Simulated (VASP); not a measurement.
A convergence study with VASP on AgI (space group no. 186 when undisturbed): a few settings are varied, all else stays as given below, so the limit is that of these other settings. One atom is moved off its site, so that forces are finite.

```
AgI
1.0
    2.28811    -3.96313     0.00000
    2.28811     3.96313     0.00000
    0.00000     0.00000     7.48747
Ag I
2 2
Direct
  0.66667   0.33333   0.50668
  0.33333   0.66667   0.00000
  0.66667   0.33333   0.87500
  0.33333   0.66667   0.37500
```

Calculation: PBE GGA, VASP's PBE PAW potentials (set 64) (plane waves; VASP 6.6.1). The last row used: 300 eV cut-off, 6×6×4 Γ-centred mesh, Fermi-Dirac smearing of 0.010 eV, potentials Ag I.

Unless said otherwise, spin-orbit coupling is left out, though it shifts the bands of the heavy elements here. Gaps are read on the run's mesh, which can miss a band edge.

```json
[
 {"setting": "EDIFF = 1E-01", "E (eV/atom)": "-2.3816", "pressure (GPa)": "3.58", "gap on the mesh (eV)": "1.345", "irreducible k-points": "24"},
 {"setting": "EDIFF = 1E-02", "E (eV/atom)": "-2.3817", "pressure (GPa)": "1.01", "gap on the mesh (eV)": "1.348", "irreducible k-points": "24"},
 {"setting": "EDIFF = 1E-03", "E (eV/atom)": "-2.3817", "pressure (GPa)": "2.29", "gap on the mesh (eV)": "…", "irreducible k-points": "24"},
 {"setting": "EDIFF = 1E-04", "E (eV/atom)": "-2.3817", "pressure (GPa)": "…", "gap on the mesh (eV)": "1.368", "irreducible k-points": "24"},
 {"setting": "EDIFF = 1E-05", "E (eV/atom)": "-2.3817", "pressure (GPa)": "2.08", "gap on the mesh (eV)": "1.368", "irreducible k-points": "24"},
 {"setting": "EDIFF = 1E-06", "E (eV/atom)": "-2.3817", "pressure (GPa)": "2.06", "gap on the mesh (eV)": "1.369", "irreducible k-points": "24"},
 {"setting": "EDIFF = 1E-07", "E (eV/atom)": "-2.3817", "pressure (GPa)": "2.07", "gap on the mesh (eV)": "1.369", "irreducible k-points": "24"},
 {"setting": "EDIFF = 1E-08", "E (eV/atom)": "-2.3817", "pressure (GPa)": "2.07", "gap on the mesh (eV)": "1.369", "irreducible k-points": "24"},
 {"setting": "EDIFF = 1E-10", "E (eV/atom)": "-2.3817", "pressure (GPa)": "2.07", "gap on the mesh (eV)": "1.369", "irreducible k-points": "24"},
 {"setting": "EDIFF = 1E-12", "E (eV/atom)": "-2.3817", "pressure (GPa)": "2.07", "gap on the mesh (eV)": "1.369", "irreducible k-points": "24"}
]
```

### Question
Some entries are withheld; supply them.

### Answer

- EDIFF = 1E-04, pressure (GPa): 2.09
- EDIFF = 1E-03, gap on the mesh (eV): 1.366

Left out are rungs that failed or repeat a setting and relaxations that didn't move; long series are thinned to 24 rows.

The structure is a typed AgI crystal (space group no. 186). The cell was not relaxed at this level, it is distorted from the ideal structure.
